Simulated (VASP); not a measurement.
The input files of a VASP run:

### INCAR
```
SYSTEM = In
PREC = Accurate
ENCUT = 180
EDIFF = 1E-6
NELM = 100
ALGO = Normal
LREAL = .FALSE.
LASPH = .TRUE.
ISMEAR = 1
SIGMA = 0.1
GGA = PE
LMAXMIX = 4
LWAVE = .FALSE.
LCHARG = .FALSE.
ISIF = 3
IBRION = 2
NSW = 40
EDIFFG = -0.01
```

File KPOINTS:
```
Automatic mesh
0
Gamma
12 12 12
0 0 0
```

### POSCAR
```
In
1
   -1.6575000000     1.6575000000     2.5245000000
    1.6575000000    -1.6575000000     2.5245000000
    1.6575000000     1.6575000000    -2.5245000000
In
1
Direct
  0.0000000000   0.0000000000   0.0000000000
```

POTCAR, in this order: In_d (PBE.64 set). Program: vasp_std.

### Question
What happens when VASP runs on this input?

### Answer
There is a fault: ENCUT is too low for a cell relaxation, so Pulay stress biases the volume. The run ends without an error. Against the sound run, the energy per atom (σ→0) decreases by 0.538 eV/atom (an artefact of the poor basis, not a more stable crystal); the volume falls by 20 %. Both runs end near zero pressure, so the final pressure doesn't reveal the fault.

standard output:
```
...
   8 F= -.30969051E+01 E0= -.30970047E+01  d E =0.323906E-05
 trial-energy change:    0.000003  1 .order    0.000092   -0.002184    0.002367
 step:   0.4225(harm=  0.3983)  dis= 0.00000  next Energy=    -3.097476 (dE=-0.568E-03)
 bond charge predicted
       N       E                     dE             d eps       ncg     rms          rms(c)
DAV:   1    -0.310285224332E+01   -0.59469E-02   -0.14822E-01  3628   0.699E+00    0.443E-01
DAV:   2    -0.309838098539E+01    0.44713E-02   -0.89532E-03  3610   0.187E+00    0.173E-01
DAV:   3    -0.309753382057E+01    0.84716E-03   -0.20925E-03  3882   0.926E-01    0.664E-02
DAV:   4    -0.309748316562E+01    0.50655E-04   -0.11199E-04  3518   0.161E-01    0.207E-02
DAV:   5    -0.309748440853E+01   -0.12429E-05   -0.78923E-06  4176   0.334E-02    0.127E-02
DAV:   6    -0.309748498408E+01   -0.57554E-06   -0.39485E-07  1710   0.822E-03
   9 F= -.30974850E+01 E0= -.30975307E+01  d E =-.576637E-03
 curvature:  -0.20 expect dE=-0.232E-03 dE for cont linesearch -0.182E-06
 trial: gam= 0.42507 g(F)=  0.887E-63 g(S)=  0.117E-02 ort = 0.491E-04 (trialstep = 0.749E+00)
 search vector abs. value=  0.169E-02
 bond charge predicted
       N       E                     dE             d eps       ncg     rms          rms(c)
DAV:   1    -0.310205891073E+01   -0.45745E-02   -0.14876E-01  3682   0.453E+00    0.358E-01
DAV:   2    -0.309930550373E+01    0.27534E-02   -0.32987E-03  3630   0.124E+00    0.204E-01
DAV:   3    -0.309803012454E+01    0.12754E-02   -0.16503E-03  4574   0.974E-01    0.705E-02
DAV:   4    -0.309801398316E+01    0.16141E-04   -0.13125E-04  3672   0.158E-01    0.435E-02
DAV:   5    -0.309801205149E+01    0.19317E-05   -0.93635E-06  4826   0.530E-02    0.181E-02
DAV:   6    -0.309801191567E+01    0.13582E-06   -0.36051E-07  1696   0.891E-03
  10 F= -.30980119E+01 E0= -.30981162E+01  d E =-.526932E-03
 trial-energy change:   -0.000527  1 .order   -0.000519   -0.000890   -0.000149
 step:   0.8890(harm=  0.8992)  dis= 0.00000  next Energy=    -3.098026 (dE=-0.541E-03)
 bond charge predicted
       N       E                     dE             d eps       ncg     rms          rms(c)
DAV:   1    -0.309817465476E+01   -0.16260E-03   -0.53051E-03  3684   0.862E-01    0.674E-02
DAV:   2    -0.309807829092E+01    0.96364E-04   -0.11871E-04  3638   0.236E-01    0.384E-02
DAV:   3    -0.309803062548E+01    0.47665E-04   -0.58758E-05  4518   0.185E-01    0.132E-02
DAV:   4    -0.309803031955E+01    0.30593E-06   -0.48158E-06  3404   0.302E-02
  11 F= -.30980303E+01 E0= -.30981437E+01  d E =-.545335E-03
 curvature:  -0.63 expect dE=-0.373E-05 dE for cont linesearch -0.170E-05
 ZBRENT: increasing intervall
 opt :   1.1699  next Energy=    -3.098012 (dE=-0.527E-03)
 bond charge predicted
       N       E                     dE             d eps       ncg     rms          rms(c)
DAV:   1    -0.309855968958E+01   -0.52906E-03   -0.21178E-02  3686   0.173E+00    0.135E-01
DAV:   2    -0.309816683934E+01    0.39285E-03   -0.46880E-04  3638   0.470E-01    0.767E-02
DAV:   3    -0.309798097732E+01    0.18586E-03   -0.23594E-04  4524   0.371E-01    0.269E-02
DAV:   4    -0.309797901376E+01    0.19636E-05   -0.19476E-05  3694   0.610E-02    0.165E-02
DAV:   5    -0.309797856789E+01    0.44587E-06   -0.80353E-07  1930   0.198E-02
  12 F= -.30979786E+01 E0= -.30981078E+01  d E =-.493584E-03
 curvature:   6.76 expect dE= 0.692E-03 dE for cont linesearch  0.686E-03
 ZBRENT: bracketing found
 ZBRENT: interpolating
 opt :   0.9283  next Energy=    -3.098032 (dE=-0.547E-03)
 bond charge predicted
       N       E                     dE             d eps       ncg     rms          rms(c)
DAV:   1    -0.309846633755E+01   -0.48732E-03   -0.15785E-02  3686   0.149E+00    0.117E-01
DAV:   2    -0.309816372839E+01    0.30261E-03   -0.35585E-04  3640   0.406E-01    0.668E-02
DAV:   3    -0.309803296606E+01    0.13076E-03   -0.17478E-04  4482   0.319E-01    0.220E-02
DAV:   4    -0.309803036997E+01    0.25961E-05   -0.14612E-05  3686   0.524E-02    0.137E-02
DAV:   5    -0.309803035695E+01    0.13019E-07   -0.60433E-07  1816   0.171E-02
  13 F= -.30980304E+01 E0= -.30981464E+01  d E =-.545373E-03
 curvature:  -0.01 expect dE=-0.732E-07 dE for cont linesearch -0.103E-07
 trial: gam=-0.00727 g(F)=  0.164E-62 g(S)=  0.562E-05 ort =-0.365E-04 (trialstep = 0.784E+00)
 search vector abs. value=  0.624E-05
 reached required accuracy - stopping structural energy minimisation
```

OUTCAR:
```
------------------------ aborting loop because EDIFF is reached ----------------------------------------
  FORCE on cell =-STRESS in cart. coord.  units (eV):
  Direction    XX          YY          ZZ          XY          YZ          ZX
  --------------------------------------------------------------------------------------
  Total       -0.0076270     -0.0076270     -0.0004460      0.0000000      0.0000000      0.0000000
  in kB       -0.5534115     -0.5534115     -0.0323605      0.0000000      0.0000000      0.0000000
  external PRESSURE =      -0.3797278 kB  Pullay stress =       0.0000000 kB
  volume of cell :       22.08
      direct lattice vectors                 reciprocal lattice vectors
    -1.542996442  1.542996442  2.318591033     0.000000000  0.324044817  0.215648207
     1.542996442 -1.542996442  2.318591033     0.324044817  0.000000000  0.215648207
     1.542996442  1.542996442 -2.318591033     0.324044817  0.324044817  0.000000000
 POSITION                                       TOTAL-FORCE (eV/Angst)
 -----------------------------------------------------------------------------------
      0.00000     -0.00000      0.00000        -0.000000      0.000000      0.000000
 -----------------------------------------------------------------------------------
    total drift:                                0.000000     -0.000000     -0.000000
  FREE ENERGIE OF THE ION-ELECTRON SYSTEM (eV)
  ---------------------------------------------------
  free  energy   TOTEN  =        -3.0980303569 eV

  energy  without entropy=       -3.0983785361  energy(sigma->0) =       -3.09814642

 reached required accuracy - stopping structural energy minimisation
```
(Selected blocks of OUTCAR.)

To mend it, set ENCUT = 400.

The mended run (PBE GGA, plane waves, VASP's PBE PAW potentials (set 64)) converges, and its OSZICAR ends with
```
   7 F= -.25600890E+01 E0= -.25600861E+01  d E =-.456987E-04
```

The compound is In in the bct structure.
